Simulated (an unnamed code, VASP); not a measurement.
# Two plane-wave programs on AlCrC2N2

```
CELL_PARAMETERS angstrom
3.07637 -0.19919 0.38587
-1.07144 5.79626 -0.69203
0.67225 -2.87275 5.13459
ATOMIC_POSITIONS crystal
Al 0.00000 0.00000 0.00000
Cr 0.50000 0.50000 0.50000
C 0.80754 0.80446 0.19426
C 0.19246 0.19554 0.80574
N 0.69158 0.68847 0.30962
N 0.30842 0.31153 0.69038
```

Alike in both runs: functional PBE; k mesh 4 × 4 × 2; occupations gaussian, width 0.1 eV; collinear spin.

The unnamed code relaxed the structure, and its values are those at the end. VASP's run is a single point on that final structure, the one shown.

```csv
,VASP,unnamed code
version,VASP 6.6.1,unnamed code
potentials or method,"VASP PAW PBE potentials, release 64 (Al, Cr_pv, C, N), cutoff 520 eV","scalar-relativistic, plane waves, PAW"
valence electrons in the cell,33,35
```

|  | VASP | unnamed code | unnamed code less VASP |
| --- | --- | --- | --- |
| gap on the k mesh at the Fermi level (eV) | none | none | - |
| pressure (GPa) | 0.5 | 0.0 | -0.44 |
| rms of the force components (eV/Å) | 0.158 | 0.005 | -0.1528 |
| net moment per atom (μB) | 0.59 | 0.59 | 0.000 |
| size of the moment on the site where the two differ most (μB) | 3.24 | 2.59 | -0.653 |

Site moments also hang on the region over which each program counts them. A gap of «none» marks a metal or a gap that the smearing closes. VASP's potentials hold 33 valence electrons a cell and the unnamed code's 35, so a difference there can come from the potentials and not from the codes.

The k mesh is coarse, so the values compare programs but aren't converged. Noted on VASP's run: the standard files for N, O and F lose accuracy on very short bonds.

How long it took:

|  | unnamed code | VASP |
| --- | --- | --- |
| wall time | 108 s | not given |
| run on | 1 thread | 1 core |
| processor | AMD EPYC 7R13 (Zen 3) | Intel Xeon Platinum 8488C (Sapphire Rapids) |
| launch command | `dft run input.yaml --threads 1 --pin off --max-ram 2560MiB --backend cpu --events-out ev --progress --plain --runs-dir out` | `mpirun -np 1 vasp_std > vasp.out` |

Each time is that of a single run on a host shared with other jobs, which can slow it. The unnamed code's time covers its whole relaxation, of 20 steps. The unnamed code was a development build. These times show the scale of the cost.
